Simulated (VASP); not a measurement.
# A VASP study of CmAs (PBEsol + U): structure first, properties next, part 3 of 5

What structure does CmAs take at this level, and what are its properties? The start is a cell from a database of measured crystal structures.

VASP 6.6.1, plane waves and PAW; the level of theory is named at each step.

Still holding for the runs below: The cell holds one magnetic atom, so no antiferromagnetic order fits into it. The k-mesh is coarse for a metal.

So far, moment of the cell, from the last line of the log (μB): step 2 (full relaxation (PBEsol + U)) 7.00. The relaxed cell has a = 5.896 Å (conventional setting).

**4. Band structure (PBEsol + U)**

This step: PBEsol, DFT+U (Cm f 7 eV), spin-polarised from a ferromagnetic start; plane waves and PAW (Cm, As) (VASP 6.6.1).

The mesh alone shows little of the dispersion and can miss band extrema, so KPOINTS_OPT adds a path through the symmetry points after the self-consistent cycle.

File INCAR:

```
SYSTEM = CmAs
PREC = Accurate
ENCUT = 400
EDIFF = 1E-06
NELM = 100
ISMEAR = -1
SIGMA = 0.05
LREAL = .FALSE.
ALGO = Normal
GGA = PS
ISPIN = 2
MAGMOM = 6.945 -0.107
LDAU = .TRUE.
LDAUTYPE = 2
LDAUL = 3 -1
LDAUU = 7 0
LDAUJ = 0 0
LDAUPRINT = 1
LASPH = .TRUE.
LMAXMIX = 6
LORBIT = 11
LWAVE = .FALSE.
LCHARG = .FALSE.
```

File POSCAR:

```
CmAs
1.0
    0.0000000000      2.9477625755      2.9477625755
    2.9477625755      0.0000000000      2.9477625755
    2.9477625755      2.9477625755      0.0000000000
Cm As
1 1
Direct
    0.5000000000      0.5000000000      0.5000000000
    0.0000000000      0.0000000000      0.0000000000
```

File KPOINTS:

```
Automatic mesh
0
Gamma
6 6 6
0 0 0
```

File KPOINTS_OPT:

```
Line mode
16
Line-mode
Reciprocal
  0.00000000   0.00000000   0.00000000 GAMMA
  0.50000000   0.00000000   0.50000000 X

  0.50000000   0.00000000   0.50000000 X
  0.50000000   0.25000000   0.75000000 W

  0.50000000   0.25000000   0.75000000 W
  0.37500000   0.37500000   0.75000000 K

  0.37500000   0.37500000   0.75000000 K
  0.00000000   0.00000000   0.00000000 GAMMA

  0.00000000   0.00000000   0.00000000 GAMMA
  0.50000000   0.50000000   0.50000000 L

  0.50000000   0.50000000   0.50000000 L
  0.62500000   0.25000000   0.62500000 U

  0.62500000   0.25000000   0.62500000 U
  0.50000000   0.25000000   0.75000000 W

  0.50000000   0.25000000   0.75000000 W
  0.50000000   0.50000000   0.50000000 L

  0.50000000   0.50000000   0.50000000 L
  0.37500000   0.37500000   0.75000000 K

  0.62500000   0.25000000   0.62500000 U
  0.50000000   0.00000000   0.50000000 X
```

The projector-augmented-wave data sets are Cm and As (PBE family, release 64).

Launch:

```bash
$ mpirun -np 1 vasp_std
```

The program printed:

```text
[... set-up lines as in an earlier step ...]
 entering main loop
       N       E                     dE             d eps       ncg     rms          rms(c)
DAV:   1     0.146548367220E+03    0.14655E+03   -0.92519E+03  1152   0.130E+03
DAV:   2     0.189543590363E+01   -0.14465E+03   -0.13784E+03  1450   0.254E+02
DAV:   3    -0.186828838731E+02   -0.20578E+02   -0.19776E+02  1304   0.984E+01
DAV:   4    -0.202245295606E+02   -0.15416E+01   -0.15358E+01  2020   0.217E+01
DAV:   5    -0.202456797764E+02   -0.21150E-01   -0.21121E-01  1456   0.229E+00    0.332E+01
DAV:   6    -0.244647297959E+02   -0.42191E+01   -0.20162E+01  1540   0.537E+01    0.287E+01
DAV:   7    -0.253066636400E+02   -0.84193E+00   -0.16600E+00  1648   0.105E+01    0.142E+01
DAV:   8    -0.244358729031E+02    0.87079E+00   -0.12938E+00  1598   0.131E+01    0.121E+01
DAV:   9    -0.250896428577E+02   -0.65377E+00   -0.18647E-01  1684   0.327E+00    0.734E+00
DAV:  10    -0.252160832121E+02   -0.12644E+00   -0.42539E-02  1942   0.165E+00    0.268E+00
DAV:  11    -0.252077674020E+02    0.83158E-02   -0.27087E-02  1704   0.143E+00    0.130E+00
DAV:  12    -0.252145861930E+02   -0.68188E-02   -0.40593E-03  1688   0.707E-01    0.261E-01
DAV:  13    -0.252151780960E+02   -0.59190E-03   -0.71327E-04  1618   0.232E-01    0.200E-01
DAV:  14    -0.252152129584E+02   -0.34862E-04   -0.22892E-04  1708   0.132E-01    0.438E-02
DAV:  15    -0.252152157836E+02   -0.28252E-05   -0.19616E-05  1828   0.294E-02    0.532E-02
DAV:  16    -0.252152148600E+02    0.92365E-06   -0.38121E-06  1540   0.155E-02
   1 F= -.25215215E+02 E0= -.25213645E+02  d E =-.314017E-02  mag=     7.0028
 Start KPOINTS_OPT (optional k-point list driver)
k-point batch [1-16\160]
       N       E                     dE             ncg
DAV:   1     0.101409975640E+04   -0.43723E+04     1152
DAV:   2    -0.141913859863E+04   -0.24332E+04     1412
DAV:   3    -0.174596121850E+04   -0.32682E+03     1370
DAV:   4    -0.177150386513E+04   -0.25543E+02     1964
DAV:   5    -0.177203449400E+04   -0.53063E+00     1486
DAV:   6    -0.177206665309E+04   -0.32159E-01     1940
DAV:   7    -0.177206706798E+04   -0.41489E-03     1448
DAV:   8    -0.177206709737E+04   -0.29395E-04     1682
DAV:   9    -0.177206709781E+04   -0.43893E-06      902
[...]
k-point batch [145-160\160]
       N       E                     dE             ncg
DAV:   1     0.828239370665E+03   -0.10776E+05     1152
DAV:   2    -0.144551581271E+04   -0.22738E+04     1488
DAV:   3    -0.173466857527E+04   -0.28915E+03     1252
DAV:   4    -0.176157086387E+04   -0.26902E+02     2168
DAV:   5    -0.176209647094E+04   -0.52561E+00     1440
DAV:   6    -0.176211877200E+04   -0.22301E-01     1848
DAV:   7    -0.176211978520E+04   -0.10132E-02     1464
DAV:   8    -0.176211982143E+04   -0.36235E-04     1656
DAV:   9    -0.176211982221E+04   -0.77974E-06      902
```

Elapsed: 2.5 min, on 1 MPI rank of Intel Xeon Platinum 8375C at 2.90GHz (Ice Lake), shared host; peak memory 0.19 GiB.

From OUTCAR (step 4):

```text
The static configuration has the point symmetry O_h .

 Found     16 irreducible k-points:

   k-points           NKPTS =     16   k-points in BZ     NKDIM =     16   number of bands    NBANDS=     18

   NELECT =      23.0000    total number of electrons

atom =   1  type =  1  l = 3

 onsite density matrix

spin component  1

  0.9953  0.0000  0.0005 -0.0000  0.0000  0.0000 -0.0000
  0.0000  0.9942 -0.0000  0.0000  0.0000  0.0000  0.0000
  0.0005 -0.0000  0.9950 -0.0000 -0.0000 -0.0000 -0.0000
 -0.0000  0.0000 -0.0000  0.9956 -0.0000  0.0000  0.0000
  0.0000  0.0000 -0.0000 -0.0000  0.9950  0.0000 -0.0005
  0.0000  0.0000 -0.0000  0.0000  0.0000  0.9947  0.0000
 -0.0000  0.0000 -0.0000  0.0000 -0.0005  0.0000  0.9953

spin component  2

  0.0086 -0.0000  0.0034 -0.0000 -0.0000 -0.0000 -0.0000
 -0.0000  0.0005  0.0000  0.0000 -0.0000  0.0000  0.0000
  0.0034  0.0000  0.0068  0.0000 -0.0000  0.0000 -0.0000
 -0.0000  0.0000  0.0000  0.0112  0.0000 -0.0000 -0.0000
 -0.0000 -0.0000 -0.0000  0.0000  0.0068 -0.0000 -0.0034
 -0.0000  0.0000  0.0000 -0.0000 -0.0000  0.0042 -0.0000
 -0.0000  0.0000 -0.0000 -0.0000 -0.0034 -0.0000  0.0086

 occupancies and eigenvectors

  o =  0.0005  v =  0.0000  0.0000  0.0000  0.0000  0.0000  0.0000  0.0000  0.0000  1.0000 -0.0000 -0.0000 -0.0000 -0.0000 -0.0000      0.0000  0.0000  0.0000  0.0000  0.0000  0.0000  0.0000  0.0000  0.0000  0.0000  0.0000  0.0000  0.0000  0.0000
  o =  0.0042  v =  0.0000  0.0000  0.0000  0.0000  0.0000  0.0000  0.0000  0.0009  0.0000 -0.0012  0.0000  0.7906  0.0012  0.6124      0.0000  0.0000  0.0000  0.0000  0.0000  0.0000  0.0000  0.0000  0.0000  0.0000  0.0000  0.0000  0.0000  0.0000
  o =  0.0042  v =  0.0000  0.0000  0.0000  0.0000  0.0000  0.0000  0.0000 -0.6103  0.0000  0.7880 -0.0000  0.0013 -0.0813  0.0010      0.0000  0.0000  0.0000  0.0000  0.0000  0.0000  0.0000  0.0000  0.0000  0.0000  0.0000  0.0000  0.0000  0.0000
  o =  0.0042  v =  0.0000  0.0000  0.0000  0.0000  0.0000  0.0000  0.0000 -0.0498  0.0000  0.0643  0.0000 -0.0009  0.9967 -0.0007      0.0000  0.0000  0.0000  0.0000  0.0000  0.0000  0.0000  0.0000  0.0000  0.0000  0.0000  0.0000  0.0000  0.0000
  o =  0.0112  v =  0.0000  0.0000  0.0000  0.0000  0.0000  0.0000  0.0000  0.0000  0.0000  0.0000 -0.0030 -0.6124 -0.0000  0.7906      0.0000  0.0000  0.0000  0.0000  0.0000  0.0000  0.0000  0.0000  0.0000  0.0000  0.0000  0.0000  0.0000  0.0000
  o =  0.0112  v =  0.0000  0.0000  0.0000  0.0000  0.0000  0.0000  0.0000  0.7906 -0.0000  0.6124  0.0000  0.0000 -0.0000 -0.0000      0.0000  0.0000  0.0000  0.0000  0.0000  0.0000  0.0000  0.0000  0.0000  0.0000  0.0000  0.0000  0.0000  0.0000
  o =  0.0112  v =  0.0000  0.0000  0.0000  0.0000  0.0000  0.0000  0.0000 -0.0000  0.0000  0.0000  1.0000 -0.0018 -0.0000  0.0024      0.0000  0.0000  0.0000  0.0000  0.0000  0.0000  0.0000  0.0000  0.0000  0.0000  0.0000  0.0000  0.0000  0.0000
  o =  0.9942  v =  0.0000  1.0000 -0.0000 -0.0000  0.0000 -0.0000 -0.0000  0.0000  0.0000  0.0000  0.0000  0.0000  0.0000  0.0000      0.0000  0.0000  0.0000  0.0000  0.0000  0.0000  0.0000  0.0000  0.0000  0.0000  0.0000  0.0000  0.0000  0.0000
  o =  0.9947  v = -0.0008  0.0000  0.0011 -0.0000 -0.3322  0.9074 -0.2573  0.0000  0.0000  0.0000  0.0000  0.0000  0.0000  0.0000      0.0000  0.0000  0.0000  0.0000  0.0000  0.0000  0.0000  0.0000  0.0000  0.0000  0.0000  0.0000  0.0000  0.0000
  o =  0.9947  v = -0.6110  0.0000  0.7888  0.0000  0.0487  0.0270  0.0377  0.0000  0.0000  0.0000  0.0000  0.0000  0.0000  0.0000      0.0000  0.0000  0.0000  0.0000  0.0000  0.0000  0.0000  0.0000  0.0000  0.0000  0.0000  0.0000  0.0000  0.0000
  o =  0.9947  v = -0.0412  0.0000  0.0531 -0.0000 -0.7157 -0.4193 -0.5544  0.0000  0.0000  0.0000  0.0000  0.0000  0.0000  0.0000      0.0000  0.0000  0.0000  0.0000  0.0000  0.0000  0.0000  0.0000  0.0000  0.0000  0.0000  0.0000  0.0000  0.0000
  o =  0.9956  v = -0.0000 -0.0000  0.0000 -0.9992  0.0249 -0.0000 -0.0322  0.0000  0.0000  0.0000  0.0000  0.0000  0.0000  0.0000      0.0000  0.0000  0.0000  0.0000  0.0000  0.0000  0.0000  0.0000  0.0000  0.0000  0.0000  0.0000  0.0000  0.0000
  o =  0.9956  v =  0.0000  0.0000  0.0000 -0.0407 -0.6119 -0.0000  0.7899  0.0000  0.0000  0.0000  0.0000  0.0000  0.0000  0.0000      0.0000  0.0000  0.0000  0.0000  0.0000  0.0000  0.0000  0.0000  0.0000  0.0000  0.0000  0.0000  0.0000  0.0000
  o =  0.9956  v =  0.7906  0.0000  0.6124 -0.0000  0.0000 -0.0000 -0.0000  0.0000  0.0000  0.0000  0.0000  0.0000  0.0000  0.0000      0.0000  0.0000  0.0000  0.0000  0.0000  0.0000  0.0000  0.0000  0.0000  0.0000  0.0000  0.0000  0.0000  0.0000

 E-fermi :   7.1612

 spin component 1
 k-point     1 :       0.0000    0.0000    0.0000
  band No.  band energies     occupation
    ...
      8       1.0807      1.00000
      9       1.2111      1.00000
     10       1.3654      1.00000
     11       1.3654      1.00000
     12       1.3654      1.00000
     13       8.1294      0.00000
     14       8.1294      0.00000
     15       8.1294      0.00000
     16       8.3383      0.00000
     17       8.3383      0.00000
    ...

 k-point     2 :       0.1667    0.0000    0.0000
  band No.  band energies     occupation
    ...
     11       1.3331      1.00000
     12       1.3670      1.00000
     13       5.8633      1.00000
     14       6.6613      0.99995
     15       6.6613      0.99995
     16       8.8489      0.00000
     17       8.9160      0.00000
     18       8.9160      0.00000

 k-point     3 :       0.3333    0.0000    0.0000
  band No.  band energies     occupation
    ...
     11       1.2830      1.00000
     12       1.3700      1.00000
     13       3.6648      1.00000
     14       5.4355      1.00000
     15       5.4355      1.00000
     16       9.5771      0.00000
     17      10.1524      0.00000
     18      10.1524      0.00000

 k-point     4 :       0.5000    0.0000    0.0000
  band No.  band energies     occupation
    ...
     11       1.3715      1.00000
     12       1.4667      1.00000
     13       2.5101      1.00000
     14       4.9904      1.00000
     15       4.9904      1.00000
     16      11.1578      0.00000
     17      11.1578      0.00000
     18      11.2391      0.00000

  Total       -0.0074283     -0.0074283     -0.0074283      0.0000000      0.0000000     -0.0000000
  in kB       -0.2323229     -0.2323229     -0.2323229      0.0000000      0.0000000     -0.0000000
  external PRESSURE =      -0.2323229 kB  Pullay stress =       0.0000000 kB

 POSITION                                       TOTAL-FORCE (eV/Angst)
 -----------------------------------------------------------------------------------
      2.94776      2.94776      2.94776        -0.000000      0.000000     -0.000000
      0.00000      0.00000      0.00000         0.000000     -0.000000      0.000000
 -----------------------------------------------------------------------------------
    total drift:                                0.000000      0.000000      0.000000

  FREE ENERGIE OF THE ION-ELECTRON SYSTEM (eV)
  ---------------------------------------------------
  free  energy   TOTEN  =       -25.2152148600 eV

  energy  without entropy=      -25.2120746915  energy(sigma->0) =      -25.21364478

 magnetization (x)
# of ion       s       p       d       f       tot
--------------------------------------------------
    1        0.017  -0.103   0.128   6.903   6.945
    2       -0.013  -0.099   0.005   0.000  -0.107
--------------------------------------------------
tot          0.005  -0.203   0.132   6.903   6.837

[... 9 parts as in an earlier step ...]

[... 8 further parts left out ...]
```

Spin-orbit coupling is off here; with elements this heavy it splits and shifts levels by tenths of an eV or more.

This step gave:

```yaml
bands: 18
pressure: -0.02323 GPa
```

Spin up. Electronic bands along the path, in eV, zero at the Fermi level; # counts the bands kept:

| point | #7 | #8 | #9 | #10 | #11 |
| --- | --- | --- | --- | --- | --- |
| Γ | -5.80 | 0.97 | 0.97 | 0.97 | 1.18 |
| 0.47 of the way | -5.84 | -2.69 | -0.19 | -0.19 | 0.11 |
| X | -5.82 | -2.06 | -0.80 | -0.08 | -0.08 |
| 0.47 of the way | -5.82 | -2.07 | -1.43 | -1.37 | 0.98 |
| W | -5.80 | -2.42 | -1.94 | -1.94 | 2.88 |
| 0.53 of the way | -5.82 | -2.58 | -2.03 | -1.52 | 1.68 |
| K | -5.83 | -2.67 | -2.06 | -1.22 | 1.12 |
| 0.47 of the way | -5.82 | -3.18 | -1.73 | -1.35 | 2.28 |
| Γ | -5.80 | 0.97 | 0.97 | 0.97 | 1.18 |
| 0.53 of the way | -5.79 | -2.69 | -1.32 | -1.32 | 2.03 |
| L | -5.69 | -4.65 | -2.17 | -2.17 | 4.00 |
| 0.53 of the way | -5.76 | -3.92 | -2.05 | -1.83 | 2.51 |
| U | -5.83 | -2.67 | -2.06 | -1.22 | 1.12 |
| 0.47 of the way | -5.82 | -2.58 | -2.03 | -1.52 | 1.68 |
| W | -5.80 | -2.42 | -1.94 | -1.94 | 2.88 |
| 0.53 of the way | -5.76 | -3.91 | -2.03 | -1.86 | 2.96 |
| L | -5.69 | -4.65 | -2.17 | -2.17 | 4.00 |
| 0.47 of the way | -5.75 | -4.08 | -2.07 | -1.90 | 2.73 |
| K | -5.83 | -2.67 | -2.06 | -1.22 | 1.12 |
| jump to U | -5.83 | -2.67 | -2.06 | -1.22 | 1.12 |
| 0.47 of the way | -5.82 | -2.07 | -1.58 | -0.55 | 0.30 |
| X | -5.82 | -2.06 | -0.80 | -0.08 | -0.08 |

Of the projections kept (Cm, As), the largest for each band there; the rest of the weight can lie on other orbitals:

| point | #7 | #8 | #9 | #10 | #11 |
| --- | --- | --- | --- | --- | --- |
| Γ | Cm 1.00 | As 0.78 | As 0.78 | As 0.78 | Cm 0.94 |
| X | Cm 1.00 | As 0.64 | Cm 0.93 | As 0.71 | As 0.71 |
| W | Cm 0.99 | As 0.53 | As 0.54 | As 0.54 | Cm 0.72 |
| K | Cm 1.00 | Cm 0.50 | As 0.59 | As 0.58 | Cm 0.82 |
| Γ | Cm 1.00 | As 0.78 | As 0.78 | As 0.78 | Cm 0.94 |
| L | Cm 0.97 | As 0.52 | As 0.54 | As 0.54 | Cm 0.97 |

Spin down. Electronic bands along the path, in eV, zero at the Fermi level; # counts the bands kept:

| point | #1 | #2 | #3 | #4 | #5 | #6 | #7 |
| --- | --- | --- | --- | --- | --- | --- | --- |
| Γ | 0.23 | 0.23 | 0.23 | 2.05 | 2.05 | 2.05 | 3.14 |
| 0.47 of the way | -2.62 | -0.36 | -0.36 | 0.79 | 3.66 | 3.72 | 3.91 |
| X | -1.74 | -0.36 | -0.36 | -0.12 | 3.86 | 4.55 | 4.58 |
| 0.47 of the way | -1.74 | -1.40 | -1.13 | 1.10 | 4.24 | 4.30 | 4.58 |
| W | -2.35 | -1.62 | -1.62 | 2.95 | 2.95 | 4.31 | 4.64 |
| 0.53 of the way | -2.41 | -1.71 | -1.35 | 1.97 | 3.80 | 4.46 | 4.54 |
| K | -2.45 | -1.73 | -1.15 | 1.53 | 4.26 | 4.34 | 4.49 |
| 0.47 of the way | -3.15 | -1.57 | -1.13 | 2.87 | 3.00 | 3.82 | 4.13 |
| Γ | 0.23 | 0.23 | 0.23 | 2.05 | 2.05 | 2.05 | 3.14 |
| 0.53 of the way | -2.72 | -1.21 | -1.21 | 2.27 | 3.14 | 3.14 | 4.53 |
| L | -4.34 | -1.88 | -1.88 | 3.25 | 4.30 | 4.30 | 4.76 |
| 0.53 of the way | -3.64 | -1.75 | -1.62 | 2.80 | 3.82 | 4.21 | 4.63 |
| U | -2.45 | -1.73 | -1.15 | 1.53 | 4.26 | 4.34 | 4.49 |
| 0.47 of the way | -2.41 | -1.71 | -1.35 | 1.97 | 3.80 | 4.46 | 4.54 |
| W | -2.35 | -1.62 | -1.62 | 2.95 | 2.95 | 4.31 | 4.64 |
| 0.53 of the way | -3.63 | -1.74 | -1.64 | 3.08 | 3.38 | 4.36 | 4.62 |
| L | -4.34 | -1.88 | -1.88 | 3.25 | 4.30 | 4.30 | 4.76 |
| 0.47 of the way | -3.80 | -1.77 | -1.68 | 2.95 | 3.81 | 4.21 | 4.65 |
| K | -2.45 | -1.73 | -1.15 | 1.53 | 4.26 | 4.34 | 4.49 |
| jump to U | -2.45 | -1.73 | -1.15 | 1.53 | 4.26 | 4.34 | 4.49 |
| 0.47 of the way | -1.75 | -1.38 | -0.66 | 0.62 | 4.37 | 4.48 | 4.51 |
| X | -1.74 | -0.36 | -0.36 | -0.12 | 3.86 | 4.55 | 4.58 |

Of the projections kept (Cm, As), the largest for each band there; the rest of the weight can lie on other orbitals:

| point | #1 | #2 | #3 | #4 | #5 | #6 | #7 |
| --- | --- | --- | --- | --- | --- | --- | --- |
| Γ | As 0.75 | As 0.75 | As 0.75 | Cm 0.92 | Cm 0.92 | Cm 0.92 | As 0.64 |
| X | As 0.68 | As 0.75 | As 0.75 | Cm 0.91 | Cm 0.78 | Cm 0.98 | Cm 1.00 |
| W | As 0.65 | As 0.63 | As 0.63 | Cm 0.80 | Cm 0.80 | Cm 0.88 | Cm 1.00 |
| K | As 0.62 | As 0.65 | As 0.67 | Cm 0.82 | Cm 0.94 | Cm 0.99 | Cm 0.96 |
| Γ | As 0.75 | As 0.75 | As 0.75 | Cm 0.92 | Cm 0.92 | Cm 0.92 | As 0.64 |
| L | As 0.60 | As 0.61 | As 0.61 | Cm 0.92 | Cm 0.98 | Cm 0.98 | Cm 0.99 |

There is no gap at this level.

(Continued in part 4 of 5.)

[Lines on the potential files, build, host, timing and source positions are cut from VASP's logs without a mark.]

[Logs are printed without paths, hosts, clocks, repeated set-up lines and the standing remarks that a program may print on its own settings, such as how far it seeks lower states.]

[Hosts, paths, dates, database ids (printed as entryN), source tags and the programs' standing remarks are cut or masked in the printed files.]

[A measured line is paired with the nearest computed mode of its activity, which favours agreement.]

[In band tables of VASP the shares of atoms and orbitals are scaled to a sum of 1 inside the atoms' spheres.]
